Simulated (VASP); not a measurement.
Data:

```
CELL_PARAMETERS angstrom
      0.00000     2.72185     2.72185
      2.72185     0.00000     2.72185
      2.72185     2.72185     0.00000
ATOMIC_POSITIONS crystal
  Si 0.25000 0.25000 0.25000
  Si 0.00000 0.00000 0.00000
```

The numbers are results of PBE GGA, VASP's PBE PAW potentials (set 64) (plane waves; VASP), not measurements. Run with 300 eV cut-off, 5×5×5 Γ-centred mesh, Gaussian smearing of 0.010 eV, potentials Si.

### Question
What does the run give for the energy per atom (σ→0), pressure?

### Answer

| Quantity | Value |
|---|---|
| energy per atom (σ→0) | -5.389 eV/atom |
| pressure | 1.36 GPa |

Total energies compare only between runs with the same potentials, cut-off and functional.

The structure comes from a computed database's Si entry; how it stands against other phases isn't given here. The cell was not relaxed at this level.
